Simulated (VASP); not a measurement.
An input for the unnamed code (written as the equivalent of a VASP run, and not itself run):

Unnamed-code input:
```yaml
crystal:
  lattice:
    - [0.0000000, 3.2022268, 3.2022268]
    - [3.2022268, 0.0000000, 3.2022268]
    - [3.2022268, 3.2022268, 0.0000000]
  atoms:
    - { symbol: Sn, position: [0.0000000, 0.0000000, 0.0000000] }
    - { symbol: Te, position: [0.4843859, 0.4843859, 0.5156141] }
kpoints:
  mp_grid: { grid: [8, 8, 8] }
hamiltonian:
  xc: pbe
  pseudopotentials: { kind: paw }
scf:
  occupations: { method: gaussian, width: 0.05 }
  max_iter: 100
output: { forces: true, stress: true, eigenvalues: true }
```

### Question
Write the VASP files for the same calculation (PBE).

### Answer
Several could match; the one computed here: 
### KPOINTS
```
Automatic mesh
0
Gamma
8 8 8
0 0 0
```

INCAR:
```
LCHARG = .False.
EDIFF = 1E-7
LWAVE = .False.
ENCUT = 480
ISMEAR = 0
ALGO = Normal
LMAXMIX = 4   # l cut-off of mixed one-centre charges
LREAL = .False.   # projection in real space or not
PREC = Accurate
SIGMA = 0.05   # width (eV)
GGA = PE   # PBE
SYSTEM = SnTe
LASPH = .True.
NELM = 100   # most electronic steps
ISIF = 2   # forces and stress, cell fixed
```

### POSCAR
```
SnTe
1.0
  0.0000000000   3.2022268377   3.2022268377
  3.2022268377   0.0000000000   3.2022268377
  3.2022268377   3.2022268377   0.0000000000
Sn Te
1 1
Cartesian
  0.0000000000   0.0000000000   0.0000000000
  3.2022268377   3.2022268377   3.1022268379
```

POTCAR, in this order: Sn_d Te (PBE.64 set). Program: vasp_std.

The two are equivalent in intent, not identical: each code has its own PAW files, so the cut-off isn't converted (ENCUT is set for VASP's; basis.ecutwfc is left out, and the unnamed code then takes the one that its files recommend); the unnamed code stops its SCF on the density residual and VASP on the energy change (EDIFF).

The compound is SnTe in the rock salt structure, which distorts at low temperature. This cell was strained or had an atom moved on purpose.
